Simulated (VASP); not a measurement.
Computed with revPBE GGA, VASP's PBE PAW potentials (set 64) (plane waves; VASP).

Input for VASP

File KPOINTS:
```
K-points
0
G
6 6 6
```

POSCAR:
```
Na2S
1.0
  0.0000000000   3.3665365430   3.3665365430
  3.3665365430   0.0000000000   3.3665365430
  3.3665365430   3.3665365430   0.0000000000
Na S
2 1
Direct
  0.2500000000   0.2500000000   0.2500000000
  0.7500000000   0.7500000000   0.7500000000
  0.0000000000   0.0000000000   0.0000000000
```

**INCAR**
```
! general
SYSTEM  =  Na2S
PREC    =  Accurate
ENCUT   =  520
LREAL   =  .FALSE.
LASPH   =  .TRUE.

! electronic loop
EDIFF   =  1E-7
NELM    =  100
ALGO    =  Normal

! smearing
ISMEAR  =  0
SIGMA   =  0.05

! functional
GGA     =  RE

! ions
ISIF    =  2

! output
LWAVE   =  .FALSE.
LCHARG  =  .FALSE.
```

POTCAR, in this order: Na_pv S (PBE.64 set). Program: vasp_std.

What VASP printed:

**OSZICAR**
```
       N       E                     dE             d eps       ncg     rms          rms(c)
DAV:   1     0.141411225932E+03    0.14141E+03   -0.10373E+04   448   0.144E+03
DAV:   2     0.139636360472E+01   -0.14001E+03   -0.13706E+03   490   0.349E+02
DAV:   3    -0.100894805047E+02   -0.11486E+02   -0.11442E+02   540   0.999E+01
DAV:   4    -0.103391099088E+02   -0.24963E+00   -0.24937E+00   556   0.151E+01
DAV:   5    -0.103436132553E+02   -0.45033E-02   -0.45031E-02   550   0.207E+00    0.399E+00
DAV:   6    -0.948093633105E+01    0.86268E+00   -0.19200E+00   494   0.615E+00    0.332E+00
DAV:   7    -0.943586319045E+01    0.45073E-01   -0.25999E-01   498   0.255E+00    0.216E+00
DAV:   8    -0.945733121192E+01   -0.21468E-01   -0.27736E-02   454   0.144E+00    0.665E-01
DAV:   9    -0.945747526468E+01   -0.14405E-03   -0.67955E-04   586   0.215E-01    0.513E-01
DAV:  10    -0.946127458369E+01   -0.37993E-02   -0.73131E-03   448   0.474E-01    0.150E-01
DAV:  11    -0.946167649630E+01   -0.40191E-03   -0.54310E-04   466   0.143E-01    0.545E-02
DAV:  12    -0.946175081260E+01   -0.74316E-04   -0.36859E-04   448   0.111E-01    0.490E-02
DAV:  13    -0.946176188355E+01   -0.11071E-04   -0.34291E-05   472   0.383E-02    0.171E-02
DAV:  14    -0.946176185903E+01    0.24525E-07   -0.30386E-06   568   0.148E-02    0.176E-03
DAV:  15    -0.946176208145E+01   -0.22243E-06   -0.17839E-06   448   0.523E-03    0.159E-03
DAV:  16    -0.946176216535E+01   -0.83897E-07   -0.46820E-08   380   0.147E-03
   1 F= -.94617622E+01 E0= -.94617622E+01  d E =-.300122E-13
```

### OUTCAR
```
------------------------ aborting loop because EDIFF is reached ----------------------------------------
  FORCE on cell =-STRESS in cart. coord.  units (eV):
  Direction    XX          YY          ZZ          XY          YZ          ZX
  --------------------------------------------------------------------------------------
  Total       -0.3468761     -0.3468761     -0.3468761     -0.0000000      0.0000000     -0.0000000
  in kB       -7.2829099     -7.2829099     -7.2829099     -0.0000000      0.0000000     -0.0000000
  external PRESSURE =      -7.2829099 kB  Pullay stress =       0.0000000 kB
  volume of cell :       76.31
      direct lattice vectors                 reciprocal lattice vectors
     0.000000000  3.366536543  3.366536543    -0.148520592  0.148520592  0.148520592
     3.366536543  0.000000000  3.366536543     0.148520592 -0.148520592  0.148520592
     3.366536543  3.366536543  0.000000000     0.148520592  0.148520592 -0.148520592
 POSITION                                       TOTAL-FORCE (eV/Angst)
 -----------------------------------------------------------------------------------
      1.68327      1.68327      1.68327        -0.000000      0.000000     -0.000000
      5.04980      5.04980      5.04980         0.000000     -0.000000      0.000000
      0.00000      0.00000      0.00000        -0.000000     -0.000000     -0.000000
 -----------------------------------------------------------------------------------
    total drift:                                0.000000      0.000000      0.000000
  FREE ENERGIE OF THE ION-ELECTRON SYSTEM (eV)
  ---------------------------------------------------
  free  energy   TOTEN  =        -9.4617621654 eV

  energy  without entropy=       -9.4617621654  energy(sigma->0) =       -9.46176217
```
(Selected blocks of OUTCAR.)

OUTCAR:
```
 val. band max:       -0.0353512935   @ k =   0.0000   0.0000   0.0000

 cond. band min:       2.3628242992   @ k =   0.0000   0.0000   0.0000


 Fermi energy:         0.2059995282

 k-point     1 :       0.0000    0.0000    0.0000
  band No.  band energies     occupation
      1     -22.5068      2.00000
      2     -22.5068      2.00000
      3     -22.5068      2.00000
      4     -22.4675      2.00000
      5     -22.4675      2.00000
      6     -22.4675      2.00000
      7     -10.0519      2.00000
      8      -0.0354      2.00000
      9      -0.0354      2.00000
     10      -0.0354      2.00000
     11       2.3628      0.00000
     12       7.5306      0.00000
     13       7.5306      0.00000
     14       7.5306      0.00000

 k-point     2 :       0.1667    0.0000    0.0000
  band No.  band energies     occupation
      1     -22.5049      2.00000
      2     -22.5043      2.00000
      3     -22.5043      2.00000
      4     -22.4712      2.00000
      5     -22.4702      2.00000
      6     -22.4702      2.00000
      7     -10.0059      2.00000
      8      -0.5491      2.00000
      9      -0.0676      2.00000
     10      -0.0676      2.00000
     11       3.0646      0.00000
     12       7.1354      0.00000
     13       7.6350      0.00000
     14       7.6350      0.00000

 k-point     3 :       0.3333    0.0000    0.0000
  band No.  band energies     occupation
      1     -22.4996      2.00000
      2     -22.4974      2.00000
      3     -22.4974      2.00000
      4     -22.4803      2.00000
      5     -22.4777      2.00000
      6     -22.4777      2.00000
      7      -9.9114      2.00000
      8      -1.2271      2.00000
      9      -0.1292      2.00000
     10      -0.1292      2.00000
     11       4.1222      0.00000
     12       6.5080      0.00000
     13       7.2574      0.00000
     14       7.2574      0.00000

 k-point     4 :       0.5000    0.0000    0.0000
  band No.  band energies     occupation
...
```

The compound is Na2S in the antifluorite structure. This cell is one point of a volume scan, at 1.03 of the reference volume.
